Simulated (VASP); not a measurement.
Method: PBE GGA, VASP's PBE PAW potentials (set 64) (plane waves; VASP).

VASP ran on this input.

File KPOINTS:
```
Automatic mesh
0
Gamma
8 8 8
0 0 0
```

POSCAR:
```
AlCo
2.81940
  1.0000000000   0.0000000000   0.0000000000
  0.0000000000   1.0000000000   0.0000000000
  0.0000000000   0.0000000000   1.0000000000
Al Co
1 1
direct
  0.0045020000  -0.0004610000  -0.0038080000
  0.4954980000   0.5004610000   0.5038080000
```

INCAR:
```
! general
SYSTEM =AlCo
PREC   =Accurate
ENCUT  =300
LREAL  =.FALSE.
LASPH  =.TRUE.

! electronic loop
EDIFF  =1E-6
NELM   =100
ALGO   =Normal
LMAXMIX=4

! smearing
ISMEAR =1
SIGMA  =0.272

! functional
GGA    =PE

! ions
ISIF   =2

! output
LWAVE  =.FALSE.
LCHARG =.FALSE.
```

POTCAR, in this order: Al Co (PBE.64 set). Program: vasp_std.

The resulting files:

**OUTCAR**
```
 ion  position               nearest neighbor table
   1  0.005  1.000  0.996-   2 2.41   2 2.42   2 2.44   2 2.44   2 2.44   2 2.45   2 2.47   2 2.47
  LATTYP: Found a simple cubic cell.
 ALAT       =     2.8194000000
 Subroutine PRICEL returns:
 Original cell was already a primitive cell.
 Subroutine GETGRP returns: Found  1 space group operations
The static configuration has the point symmetry C_1 .
The dynamic configuration has the point symmetry C_1 .
 Subroutine INISYM returns: Found  1 space group operations
 Subroutine IBZKPT returns following result:
 Found    260 irreducible k-points:

 Following reciprocal coordinates:
            Coordinates               Weight
  0.000000  0.000000  0.000000      1.000000
  0.125000  0.000000  0.000000      2.000000
  0.000000  0.125000  0.000000      2.000000
  0.000000  0.000000  0.125000      2.000000
  0.250000  0.000000  0.000000      2.000000
  0.000000  0.250000  0.000000      2.000000
  0.000000  0.000000  0.250000      2.000000
  0.375000  0.000000  0.000000      2.000000
  0.000000  0.375000  0.000000      2.000000
  0.000000  0.000000  0.375000      2.000000
...
```

File OSZICAR:
```
       N       E                     dE             d eps       ncg     rms          rms(c)
DAV:   1     0.233808064169E+02    0.23381E+02   -0.38118E+03  5374   0.789E+02
DAV:   2    -0.128904199278E+02   -0.36271E+02   -0.34101E+02  5248   0.157E+02
DAV:   3    -0.136125391932E+02   -0.72212E+00   -0.71740E+00  6162   0.272E+01
DAV:   4    -0.136227130234E+02   -0.10174E-01   -0.10172E-01  6100   0.314E+00
DAV:   5    -0.136229835551E+02   -0.27053E-03   -0.27053E-03  6004   0.489E-01    0.126E+01
DAV:   6    -0.161099312039E+02   -0.24869E+01   -0.67794E+01  5690   0.118E+02    0.168E+01
DAV:   7    -0.119857211710E+02    0.41242E+01   -0.30284E+01  5692   0.743E+01    0.187E+00
DAV:   8    -0.119757026778E+02    0.10018E-01   -0.20597E-01  5464   0.371E+00    0.112E+00
DAV:   9    -0.119618963546E+02    0.13806E-01   -0.41673E-02  6102   0.271E+00    0.266E-01
DAV:  10    -0.119615084040E+02    0.38795E-03   -0.13092E-03  6440   0.497E-01    0.133E-01
DAV:  11    -0.119614991286E+02    0.92754E-05   -0.29251E-05  6348   0.575E-02    0.273E-02
DAV:  12    -0.119614922801E+02    0.68484E-05   -0.35938E-05  5840   0.817E-02    0.549E-03
DAV:  13    -0.119614923014E+02   -0.21291E-07   -0.43880E-07  2814   0.589E-03
   1 F= -.11961492E+02 E0= -.11960720E+02  d E =-.231835E-02
```

**OUTCAR**
```
------------------------ aborting loop because EDIFF is reached ----------------------------------------
  FORCE on cell =-STRESS in cart. coord.  units (eV):
  Direction    XX          YY          ZZ          XY          YZ          ZX
  --------------------------------------------------------------------------------------
  Total        0.9378557      0.9447393      0.9398290     -0.0017359      0.0014664     -0.0142982
  in kB       67.0465623     67.5386660     67.1876352     -0.1240961      0.1048332     -1.0221701
  external PRESSURE =      67.2576212 kB  Pullay stress =       0.0000000 kB
  volume of cell :       22.41
      direct lattice vectors                 reciprocal lattice vectors
     2.819400000  0.000000000  0.000000000     0.354685394  0.000000000  0.000000000
     0.000000000  2.819400000  0.000000000     0.000000000  0.354685394  0.000000000
     0.000000000  0.000000000  2.819400000     0.000000000  0.000000000  0.354685394
 POSITION                                       TOTAL-FORCE (eV/Angst)
 -----------------------------------------------------------------------------------
      0.01269      2.81810      2.80866        -0.209236      0.021466      0.177092
      1.39701      1.41100      1.42044         0.209236     -0.021466     -0.177092
 -----------------------------------------------------------------------------------
    total drift:                               -0.000508      0.000059      0.000418
  FREE ENERGIE OF THE ION-ELECTRON SYSTEM (eV)
  ---------------------------------------------------
  free  energy   TOTEN  =       -11.9614923014 eV

  energy  without entropy=      -11.9591739504  energy(sigma->0) =      -11.96071952
```
(Selected blocks of OUTCAR.)

### OUTCAR
```
 val. band max:       10.9720511525   @ k =   0.5000   0.0000   0.3750

 cond. band min:      11.0654259266   @ k =  -0.1250   0.5000   0.3750


 Fermi energy:        11.0239231766

 k-point     1 :       0.0000    0.0000    0.0000
  band No.  band energies     occupation
      1      -0.2796      2.00000
      2       7.9149      2.00000
      3       7.9157      2.00000
      4      10.1433      2.00005
      5      10.1450      2.00005
      6      10.1453      2.00005
      7      17.1478      0.00000
      8      17.1500      0.00000
      9      17.1520      0.00000
     10      19.9182      0.00000

 k-point     2 :       0.1250    0.0000    0.0000
  band No.  band energies     occupation
      1       0.0228      2.00000
      2       7.8743      2.00000
      3       7.9989      2.00000
      4       9.9869      2.00000
      5       9.9876      2.00000
      6      10.1612      2.00007
      7      15.0360     -0.00000
      8      17.5653      0.00000
      9      17.5662      0.00000
     10      19.8694      0.00000

 k-point     3 :       0.0000    0.1250    0.0000
  band No.  band energies     occupation
      1       0.0228      2.00000
      2       7.8738      2.00000
      3       7.9995      2.00000
      4       9.9859      2.00000
      5       9.9877      2.00000
      6      10.1620      2.00007
      7      15.0354     -0.00000
      8      17.5635      0.00000
      9      17.5693      0.00000
     10      19.8700      0.00000

 k-point     4 :       0.0000    0.0000    0.1250
  band No.  band energies     occupation
      1       0.0228      2.00000
      2       7.8742      2.00000
      3       7.9991      2.00000
      4       9.9867      2.00000
      5       9.9876      2.00000
      6      10.1615      2.00007
      7      15.0358     -0.00000
      8      17.5653      0.00000
      9      17.5665      0.00000
     10      19.8695      0.00000

 k-point     5 :       0.2500    0.0000    0.0000
...
```

At this cut-off the stress carries a Pulay error, which pulls relaxed volumes low.

The structure comes from a computed database's AlCo entry; how it stands against other phases isn't given here. The cell was not relaxed at this level, atoms are displaced from their ideal sites. The run is not spin-polarised, so no magnetic state was tried.
